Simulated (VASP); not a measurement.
Computed with r2SCAN meta-GGA, VASP's PBE PAW potentials (set 64) (plane waves; VASP).

A VASP calculation is set up with these files.

### INCAR
```
ALGO = Normal
EDIFF = 1E-7
EDIFFG = -0.01
ENCUT = 520
IBRION = 2
ISIF = 4
ISMEAR = 0
LASPH = .TRUE.
LCHARG = .FALSE.
LMAXMIX = 4
LMIXTAU = .TRUE.
LREAL = .FALSE.
LWAVE = .FALSE.
METAGGA = R2SCAN
NELM = 100
NSW = 30
PREC = Accurate
SIGMA = 0.05
SYSTEM = SnSe2
```

POSCAR:
```
SnSe2
1.0
  1.9214311347  -3.3280165655   0.0000000000
  1.9214311347   3.3280165655   0.0000000000
  0.0000000000   0.0000000000   6.5294371110
Sn Se
1 2
Direct
  0.0000000000   0.0000000000   0.0000000000
  0.3333330000   0.6666670000   0.2411371927
  0.6666670000   0.3333330000   0.7588628073
```

### KPOINTS
```
Automatic mesh
0
Gamma
7 7 4
0 0 0
```

POTCAR, in this order: Sn_d Se (PBE.64 set). Program: vasp_std.

The resulting files:

File OSZICAR:
```
       N       E                     dE             d eps       ncg     rms          rms(c)
DAV:   1     0.152950519972E+03    0.15295E+03   -0.12717E+04   956   0.173E+03
DAV:   2    -0.367173057812E+02   -0.18967E+03   -0.18629E+03  1032   0.392E+02
DAV:   3    -0.583756293298E+02   -0.21658E+02   -0.21189E+02  1199   0.124E+02
DAV:   4    -0.590762872533E+02   -0.70066E+00   -0.69999E+00  1166   0.232E+01
DAV:   5    -0.590916967454E+02   -0.15409E-01   -0.15407E-01  1441   0.357E+00    0.569E+00
DAV:   6    -0.566314910215E+02    0.24602E+01   -0.17055E+00  1233   0.209E+01    0.388E+00
DAV:   7    -0.537220403374E+02    0.29095E+01   -0.87128E-01  1050   0.627E+00    0.133E+00
DAV:   8    -0.545488006140E+02   -0.82676E+00   -0.65024E-01   982   0.646E+00    0.640E-01
DAV:   9    -0.545804421843E+02   -0.31642E-01   -0.15311E-01   989   0.314E+00    0.377E-01
DAV:  10    -0.546027303135E+02   -0.22288E-01   -0.17056E-02  1140   0.115E+00    0.249E-01
DAV:  11    -0.546322075793E+02   -0.29477E-01   -0.50071E-02   987   0.200E+00    0.125E-01
DAV:  12    -0.546334202939E+02   -0.12127E-02   -0.47626E-03  1020   0.553E-01    0.122E-01
DAV:  13    -0.546342863610E+02   -0.86607E-03   -0.31119E-04  1145   0.181E-01    0.904E-02
DAV:  14    -0.546360229474E+02   -0.17366E-02   -0.20901E-03   972   0.466E-01    0.273E-02
DAV:  15    -0.546361937946E+02   -0.17085E-03   -0.37146E-04  1031   0.183E-01    0.299E-02
DAV:  16    -0.546361399004E+02    0.53894E-04   -0.14174E-04  1054   0.112E-01    0.310E-02
DAV:  17    -0.546361703226E+02   -0.30422E-04   -0.13953E-05  1056   0.352E-02    0.205E-02
DAV:  18    -0.546361997224E+02   -0.29400E-04   -0.11098E-04   962   0.104E-01    0.175E-02
DAV:  19    -0.546362025113E+02   -0.27889E-05   -0.13408E-05   981   0.394E-02    0.725E-03
DAV:  20    -0.546362028576E+02   -0.34637E-06   -0.19278E-06  1120   0.113E-02    0.197E-03
DAV:  21    -0.546362030290E+02   -0.17137E-06   -0.17076E-07   887   0.375E-03    0.116E-03
DAV:  22    -0.546362028113E+02    0.21775E-06   -0.41172E-08   519   0.255E-03    0.104E-03
DAV:  23    -0.546362028308E+02   -0.19527E-07   -0.14864E-08   521   0.110E-03
   1 F= -.54636203E+02 E0= -.54636203E+02  d E =-.546362E+02
```

**OUTCAR**
```
------------------------ aborting loop because EDIFF is reached ----------------------------------------
  FORCE on cell =-STRESS in cart. coord.  units (eV):
  Direction    XX          YY          ZZ          XY          YZ          ZX
  --------------------------------------------------------------------------------------
  Total       -0.0171545     -0.0171545     -0.0289026      0.0000000      0.0000000     -0.0000000
  in kB       -0.3291347     -0.3291348     -0.5545386      0.0000000      0.0000000     -0.0000000
  external PRESSURE =      -0.4042694 kB  Pullay stress =       0.0000000 kB
  volume of cell :       83.51
      direct lattice vectors                 reciprocal lattice vectors
     1.921431135 -3.328016566  0.000000000     0.260222701 -0.150239637  0.000000000
     1.921431135  3.328016566  0.000000000     0.260222701  0.150239637  0.000000000
     0.000000000  0.000000000  6.529437111     0.000000000  0.000000000  0.153152559
 POSITION                                       TOTAL-FORCE (eV/Angst)
 -----------------------------------------------------------------------------------
      0.00000      0.00000      0.00000         0.000000     -0.000000      0.000000
      1.92143      1.10934      1.57449        -0.000000      0.000000     -0.003787
      1.92143     -1.10934      4.95495         0.000000      0.000000      0.003787
 -----------------------------------------------------------------------------------
    total drift:                               -0.000000      0.000000      0.000000
  FREE ENERGIE OF THE ION-ELECTRON SYSTEM (eV)
  ---------------------------------------------------
  free  energy   TOTEN  =       -54.6362028308 eV

  energy  without entropy=      -54.6362028308  energy(sigma->0) =      -54.63620283

 reached required accuracy - stopping structural energy minimisation
```
(Selected blocks of OUTCAR.)

### OUTCAR
```
 val. band max:        2.9998213689   @ k =   0.1429   0.0000   0.2500

 cond. band min:       4.1080282720   @ k =   0.0000   0.4286   0.2500


 Fermi energy:         3.2628209756

 k-point     1 :       0.0000    0.0000    0.0000
  band No.  band energies     occupation
      1     -18.7979      2.00000
      2     -18.7979      2.00000
      3     -18.7438      2.00000
      4     -18.7365      2.00000
      5     -18.7365      2.00000
      6     -11.0676      2.00000
      7      -9.5103      2.00000
      8      -2.8784      2.00000
      9       2.4698      2.00000
     10       2.4698      2.00000
     11       2.7350      2.00000
     12       2.8088      2.00000
     13       2.8088      2.00000
     14       4.4976      0.00000
     15       6.6110      0.00000
     16       8.0629      0.00000
     17       8.0629      0.00000

 k-point     2 :       0.1429    0.0000    0.0000
  band No.  band energies     occupation
      1     -18.8076      2.00000
      2     -18.7920      2.00000
      3     -18.7416      2.00000
      4     -18.7373      2.00000
      5     -18.7348      2.00000
      6     -10.8678      2.00000
      7      -9.3789      2.00000
      8      -2.8730      2.00000
      9       0.9176      2.00000
     10       1.8614      2.00000
     11       1.8933      2.00000
     12       2.7811      2.00000
     13       2.9880      2.00000
     14       5.4678      0.00000
     15       7.2272      0.00000
     16       8.1001      0.00000
     17       8.4534      0.00000

 k-point     3 :       0.2857    0.0000    0.0000
  band No.  band energies     occupation
      1     -18.8317      2.00000
      2     -18.7824      2.00000
      3     -18.7496      2.00000
      4     -18.7271      2.00000
      5     -18.7239      2.00000
      6     -10.3172      2.00000
      7      -9.0930      2.00000
      8      -3.1985      2.00000
      9      -0.5836      2.00000
     10       0.6344      2.00000
     11       1.1056      2.00000
...
```

Unless said otherwise, spin-orbit coupling is left out, though it shifts the bands of the heavy elements here.

The compound is SnSe2 in the 1T layered structure. It was relaxed first, which changed the volume by +8 %.
